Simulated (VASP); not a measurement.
A convergence study with VASP on Li (space group Im-3m): a few settings are varied, all else stays as given below, so the limit is that of these other settings.

```
CELL_PARAMETERS angstrom
     -1.75023     1.75023     1.75023
      1.75023    -1.75023     1.75023
      1.75023     1.75023    -1.75023
ATOMIC_POSITIONS crystal
  Li 0.00000 0.00000 0.00000
```

The numbers are results of PBEsol GGA, VASP's PBE PAW potentials (set 64) (plane waves; VASP), not measurements. The last row used: 400 eV cut-off, 21×21×21 Γ-centred mesh, first-order Methfessel-Paxton smearing of 0.010 eV, potentials Li_sv.

```json
[
 {"setting": "SIGMA = 1.0", "E (eV/atom)": "-1.9737", "pressure (GPa)": "-3.84", "irreducible k-points": "286"},
 {"setting": "SIGMA = 0.5", "E (eV/atom)": "-1.9745", "pressure (GPa)": "-3.88", "irreducible k-points": "286"},
 {"setting": "SIGMA = 0.3", "E (eV/atom)": "-1.9745", "pressure (GPa)": "-3.88", "irreducible k-points": "286"},
 {"setting": "SIGMA = 0.2", "E (eV/atom)": "-1.9746", "pressure (GPa)": "-3.88", "irreducible k-points": "286"},
 {"setting": "SIGMA = 0.1", "E (eV/atom)": "-1.9744", "pressure (GPa)": "-3.88", "irreducible k-points": "286"},
 {"setting": "SIGMA = 0.05", "E (eV/atom)": "-1.9743", "pressure (GPa)": "-3.88", "irreducible k-points": "286"},
 {"setting": "SIGMA = 0.02", "E (eV/atom)": "-1.9743", "pressure (GPa)": "-3.88", "irreducible k-points": "286"},
 {"setting": "SIGMA = 0.01", "E (eV/atom)": "-1.9743", "pressure (GPa)": "-3.88", "irreducible k-points": "286"}
]
```

Left out are rungs that failed or repeat a setting and relaxations that didn't move; long series are thinned to 24 rows.

The structure is a typed Li crystal (space group no. 229). The cell was not relaxed at this level. The 400 eV cut-off is low for the Li_sv potential, so the pressures hold a large Pulay stress: they show how little the smearing width matters here, not the true pressure of this cell.
